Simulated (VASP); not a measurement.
OSZICAR of a VASP run on Al$_{32}$As$_{31}$:

**OSZICAR**
```
       N       E                     dE             d eps       ncg     rms          rms(c)
DAV:   1    -0.328408469657E+03   -0.32841E+03   -0.21799E+01   744   0.989E+00    0.446E+01
DAV:   2    -0.328569296151E+03   -0.16083E+00   -0.68440E-01   765   0.181E+00    0.336E+01
DAV:   3    -0.328537959576E+03    0.31337E-01   -0.18670E-02   726   0.300E-01    0.205E+01
DAV:   4    -0.328525782454E+03    0.12177E-01   -0.54639E-03   696   0.140E-01    0.122E+01
DAV:   5    -0.328521702980E+03    0.40795E-02   -0.16541E-03   708   0.742E-02    0.725E+00
DAV:   6    -0.328520295944E+03    0.14070E-02   -0.44414E-04   711   0.399E-02    0.426E+00
DAV:   7    -0.328519821704E+03    0.47424E-03   -0.14744E-04   693   0.237E-02    0.246E+00
DAV:   8    -0.328519673726E+03    0.14798E-03   -0.48680E-05   558   0.141E-02    0.141E+00
DAV:   9    -0.328519633895E+03    0.39831E-04   -0.16981E-05   378   0.942E-03    0.823E-01
DAV:  10    -0.328519627020E+03    0.68744E-05   -0.90640E-06   360   0.712E-03
   1 F= -.32851963E+03 E0= -.32851963E+03  d E =-.485518E-08  mag=     1.0000
```

Task: Which electronic solver shows in the log?

Result: It is blocked Davidson (ALGO = Normal, or the opening steps of other solvers). The INCAR had ALGO = Normal.

Task: How was spin treated?

Result: Collinear spin (ISPIN = 2): the summary line carries one mag value, 1.00 μB in the cell.

Task: Can the final energy be trusted as converged?

Result: The calculation finished and met its thresholds. It stopped with EDIFF = 1E-5, NELM = 50 (HSE06 screened hybrid, plane waves, VASP's PBE PAW potentials (set 64)). The cell is charged, with a uniform compensating background. The supercell is sampled at Γ alone, which is coarse: total energies, pressure and levels can be off, energies of defects by several tenths of an eV.

The cell is a supercell with a defect, built from AlAs (zinc blende): vac_As, charge -2. The cell's shape comes from a PBE relaxation. The total moment is imposed (NUPDOWN), so this need not be the lowest spin state.
